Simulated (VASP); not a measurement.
VASP runs on GeRh (space group Pnma) share one base input (PBEsol GGA, plane waves, VASP's PBE PAW potentials (set 64)) and change the settings named in each case.

File POSCAR:
```
GeRh
6.4729980
  0.8784668248   0.0000000000   0.0000000000
  0.0000000000   0.5100905330   0.0000000000
  0.0000000000   0.0000000000   1.0000000000
Ge Rh
4 4
Cartesian
  0.7100295958   0.3825678998   0.4364300000
  0.1684372290   0.1275226333   0.5635700000
  0.6076706414   0.1275226333   0.9364300000
  0.2707961834   0.3825678998   0.0635700000
  0.8744610161   0.3825678998   0.7966200000
  0.0040058087   0.1275226333   0.2033800000
  0.4432392211   0.1275226333   0.2966200000
  0.4352276037   0.3825678998   0.7033800000
```

### KPOINTS
```
Automatic mesh
0
gamma
3 6 3
```

INCAR:
```
ALGO = Normal
EDIFF = 1E-6
ENCUT = 300
GGA = PS
ISIF = 2
ISMEAR = 0
LASPH = .True.
LCHARG = .False.
LMAXMIX = 4
LREAL = .False.
LWAVE = .False.
NELM = 100
PREC = Accurate
SIGMA = 0.1
SYSTEM = GeRh
```

POTCAR, in this order: Ge_d Rh_pv (PBE.64 set). Program: vasp_std.

| change | E(σ→0) (eV/atom) | pressure (GPa) | largest force (eV/Å) | −TS (eV) |
|---|---|---|---|---|
| base run | -7.1152 | -5.23 | 0.073 | -0.0358 |
| GGA removed, POTCAR Ge_d Rh_pv (LDA.64 set) | -7.5076 | ? | ? | ? |
| GGA_COMPAT = .FALSE., LNONCOLLINEAR = .TRUE., LSORBIT = .TRUE., MAGMOM = 0.0 0.0 0.0 0.0 0.0 0.0 0.0 0.0 0.0 0.0 0.0 0.0 0.0 0.0 0.0 0.0 0.0 0.0 0.0 0.0 0.0 0.0 0.0 0.0, program vasp_ncl | -7.1953 | ? | ? | ? |
| KPOINTS 2×3×2 Γ-centred mesh | -7.1484 | -5.35 | 0.151 | -0.0002 |

Task: Complete the blanks.

Result: 
- GGA_COMPAT = .FALSE., LNONCOLLINEAR = .TRUE., LSORBIT = .TRUE., MAGMOM = 0.0 0.0 0.0 0.0 0.0 0.0 0.0 0.0 0.0 0.0 0.0 0.0 0.0 0.0 0.0 0.0 0.0 0.0 0.0 0.0 0.0 0.0 0.0 0.0, program vasp_ncl, pressure (GPa): -5.08
- GGA_COMPAT = .FALSE., LNONCOLLINEAR = .TRUE., LSORBIT = .TRUE., MAGMOM = 0.0 0.0 0.0 0.0 0.0 0.0 0.0 0.0 0.0 0.0 0.0 0.0 0.0 0.0 0.0 0.0 0.0 0.0 0.0 0.0 0.0 0.0 0.0 0.0, program vasp_ncl, largest force (eV/Å): 0.065
- GGA_COMPAT = .FALSE., LNONCOLLINEAR = .TRUE., LSORBIT = .TRUE., MAGMOM = 0.0 0.0 0.0 0.0 0.0 0.0 0.0 0.0 0.0 0.0 0.0 0.0 0.0 0.0 0.0 0.0 0.0 0.0 0.0 0.0 0.0 0.0 0.0 0.0, program vasp_ncl, −TS (eV): -0.0357
- GGA removed, POTCAR Ge_d Rh_pv (LDA.64 set), pressure (GPa): -8.93
- GGA removed, POTCAR Ge_d Rh_pv (LDA.64 set), largest force (eV/Å): 0.130
- GGA removed, POTCAR Ge_d Rh_pv (LDA.64 set), −TS (eV): -0.0367

Energies of different potentials or functionals have different zeros.  At 300 eV the pressure can carry a Pulay error.

Left out are runs that ran out of time, are held back, or changed the cell or the kind of run, fixed moments of cells without a moment, rows past the twelfth, gaps on odd meshes, pressures of charged cells and columns that move by less than the noise.

The structure comes from a computed database's GeRh entry; how it stands against other phases isn't given here. The cell was not relaxed at this level, forces remain on its atoms, its lattice was scaled by up to 2.5 %.
